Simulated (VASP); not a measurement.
A run of VASP 6.6.1 is set up as follows.

File INCAR:

```
SYSTEM = BeB
ALGO = Fast ; EDIFF = 1E-6
EDIFFG = -0.01 ; ENCUT = 600
GGA = PE ; IBRION = 2
ISIF = 3 ; ISMEAR = 0
LASPH = .True. ; LCHARG = .False.
LREAL = .False. ; LWAVE = .False.
NELM = 60 ; NSW = 100
PREC = Accurate ; SIGMA = 0.1
```

File KPOINTS:

```
k-points
0
Gamma
  22 22 22
  0 0 0
```

File POSCAR:

```
BeB
1.0
    2.4020527109      0.0000000000      0.0000000000
    0.0000000000      2.4020527109      0.0000000000
    0.0000000000      0.0000000000      2.4020527109
Be B
1 1
Direct
    0.0000000000      0.0000000000      0.0000000000
    0.5000000000      0.5000000000      0.5000000000
```

Potentials or basis: VASP PAW PBE potentials, release 64 (Be, B).

The run is started by

```bash
$ cat potpaw_PBE.64/Be/POTCAR potpaw_PBE.64/B/POTCAR > POTCAR
$ mpirun -np 1 vasp_std > vasp.out
```

Q: Predict the band gap on the k mesh.

A: None (metal or under the smearing width).

Q: Predict the space group after relaxing (to 0.05 Å).

A: Pm-3m (No. 221).

Q: What does it give for the relaxed volume?

A: 6.89 Å³/atom.

Step by step:
```
step  energy change (eV)  largest force (eV/Å)  pressure (GPa)  volume (Å³)
   1              0.0000                0.0000           -1.00        13.86
   2             -0.0003                0.0000            0.05        13.77
```

Run time: the PBE cell relaxation behind this (2 atoms in its input) took 28 s of wall time on one MPI rank of Intel Xeon Platinum 8259CL (Skylake/Cascade Lake). The host was shared with other jobs.
